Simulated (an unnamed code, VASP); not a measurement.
# Two plane-wave programs on Rh3S4

The input INCAR:

```
PREC     = Accurate       # precision mode
ENCUT    = 520            # plane-wave cutoff, eV
EDIFF    = 1E-6           # SCF threshold, eV
ISMEAR   = -1             # smearing method
SIGMA    = 0.1386         # smearing width, eV
LREAL    = False          # projectors in reciprocal space
LASPH    = True           # aspherical terms in the spheres
NELM     = 100            # most SCF steps
ALGO     = Fast           # electronic algorithm
ISIF     = 2              # what is computed and relaxed
LWAVE    = False          # write WAVECAR
LCHARG   = False          # write CHGCAR
GGA      = CA             # functional
NBANDS   = 44             # bands
```

The input KPOINTS:

```
regular mesh
0
Gamma
  7 7 7
```

POSCAR

```
Rh3S4
1.0
   -3.5967790100      3.5967790100      3.5967790100
    3.5967790100     -3.5967790100      3.5967790100
    3.5967790100      3.5967790100     -3.5967790100
S Rh
4 3
Direct
    0.5000000000      0.5000000000      0.5000000000
    0.0000000000      0.0000000000      0.5000000000
    0.5000000000      0.0000000000      0.0000000000
    0.0000000000      0.5000000000      0.0000000000
    0.0000000000      0.5000000000      0.5000000000
    0.5000000000      0.0000000000      0.5000000000
    0.5000000000      0.5000000000      0.0000000000
```

Input for the unnamed code:

```yaml
crystal:
  lattice:
    - [-3.59677901, 3.59677901, 3.59677901]
    - [3.59677901, -3.59677901, 3.59677901]
    - [3.59677901, 3.59677901, -3.59677901]
  atoms:
    - { symbol: S, position: [0.5, 0.5, 0.5] }
    - { symbol: S, position: [0.0, 0.0, 0.5] }
    - { symbol: S, position: [0.5, 0.0, 0.0] }
    - { symbol: S, position: [0.0, 0.5, 0.0] }
    - { symbol: Rh, position: [0.0, 0.5, 0.5] }
    - { symbol: Rh, position: [0.5, 0.0, 0.5] }
    - { symbol: Rh, position: [0.5, 0.5, 0.0] }
  symmetry: { tolerance: 0.0003 }
kpoints:
  mp_grid: { grid: [7, 7, 7], shift: [0, 0, 0] }
  band_path:
    path:
      - [0.0, 0.0, 0.0]
      - [0.5, -0.5, 0.5]
      - [0.0, 0.0, 0.5]
      - [0.0, 0.0, 0.0]
      - [0.25, 0.25, 0.25]
      - [0.5, -0.5, 0.5]
      - [0.25, 0.25, 0.25]
      - [0.0, 0.0, 0.5]
    npoints: 10
magnetization:
  spin_polarized: false
scf:
  occupations: { method: fermi_dirac, width: 0.1386 }
  lower_state_search: "off"
  max_iter: 200
hamiltonian:
  pseudopotentials: { kind: paw }
  xc: lda
basis:
  ecutwfc: 420
  fft_grid_basis: typed
output:
  forces: true
  stress: true
  eigenvalues: true
  bader: true
  populations: true
  elf: true
  write_potential: true
  volumetric_format: npy
  dos:
    e_range: [-12, 8]
    de: 0.05
    projected: { site_lists: { Rh: [Rh], S: [S] } }
  write_density: true
checkpoint:
  read: saved_state
```

The cell was built by a generator and needn't be a form met in nature.

Alike in both runs: task single point; functional LDA; k mesh 7 × 7 × 7; occupations fermi-dirac, width 0.1386 eV; no spin polarisation.

```csv
,VASP,unnamed code
version,VASP 6.6.1,unnamed code
potentials or method,"VASP PAW LDA potentials, release 64 (S, Rh_pv)",PAW plane waves
plane-wave cutoff (eV),520,420
valence electrons in the cell,69,75
```

```tsv
	VASP	unnamed code	unnamed code less VASP
pressure (GPa)	-24.2	-24.2	-0.02
```

The two sets of potentials don't hold the same shells in valence.

Caveats: so large a pressure means that the cell lies far from this level's equilibrium, or that cutoff or potentials fall short (VASP).

How long it took:

- unnamed code: 39 s of wall time on 1 thread of an Arm Neoverse V2, started by `dft run input.yaml --threads 1 --pin off --max-ram 2560MiB --backend cpu --events-out ev --progress --plain --runs-dir out`.

Each run was timed once on a shared host, so it is rough. A time includes anything else that the run computed. The unnamed code was a development build. These times show the scale of the cost.
